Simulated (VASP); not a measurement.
Input of a VASP 6.6.1 run:

Contents of INCAR:

```
SYSTEM = W2CO2
PREC     = Accurate       ! precision mode
ENCUT    = 520            ! plane-wave cutoff, eV
EDIFF    = 1E-6           ! SCF threshold, eV
ISMEAR   = 0              ! smearing method
SIGMA    = 0.1            ! smearing width, eV
LREAL    = .FALSE.        ! projectors in reciprocal space
LASPH    = .TRUE.         ! aspherical terms in the spheres
NELM     = 100            ! most SCF steps
ALGO     = Fast           ! electronic algorithm
ISIF     = 2              ! what is computed and relaxed
LWAVE    = .FALSE.        ! write WAVECAR
LCHARG   = .TRUE.         ! write CHGCAR
LDIPOL   = .TRUE.       
IDIPOL   = 3            
DIPOL    = 0.5 0.5 0.500
GGA      = PE             ! functional
IVDW     = 12             ! dispersion correction
LELF     = .TRUE.         ! ELF
LVHAR    = .TRUE.       
LVACPOTAV= .TRUE.       
NBANDS   = 30             ! bands
```

File KPOINTS:

```
Automatic mesh
0
G
  15 15 1
  0 0 0
```

File POSCAR:

```
W2CO2
1.0
    3.0944142998      0.0000000000      0.0000000000
   -1.5472071499      2.6798413934      0.0000000000
    0.0000000000      0.0000000000     34.0000000000
W C O
2 1 2
Direct
    0.3333333333      0.6666666667      0.5325549731
    0.6666666667      0.3333333333      0.4674450269
    0.0000000000      0.0000000000      0.5000000000
    0.6666666667      0.3333333333      0.5660973764
    0.3333333333      0.6666666667      0.4339026236
```

Potentials or basis: VASP PAW PBE potentials, release 64 (W_sv, C, O).

Run with:

```sh
$ cat potpaw_PBE.64/W_sv/POTCAR potpaw_PBE.64/C/POTCAR potpaw_PBE.64/O/POTCAR > POTCAR
$ mpirun -np 1 vasp_std > vasp.out
```

Task: Estimate the dispersion energy per atom.

Result: -0.234 eV.

Task: Estimate the largest force.

Result: 0.104 eV/Å.

Forces on the atoms (eV/Å):
```
W    0.000  0.000 -0.020
W    0.000  0.000  0.020
C    0.000  0.000  0.000
O    0.000  0.000  0.104
O    0.000  0.000 -0.104
```

The run has no spin-orbit coupling, so splittings on W are missing.

Run time: the PBE+D3(BJ) single point behind this (5 atoms in its input) took 5 min (wall time) on one MPI rank of Intel Xeon Platinum 8375C (Ice Lake). The host was shared with other jobs, which can slow a run.
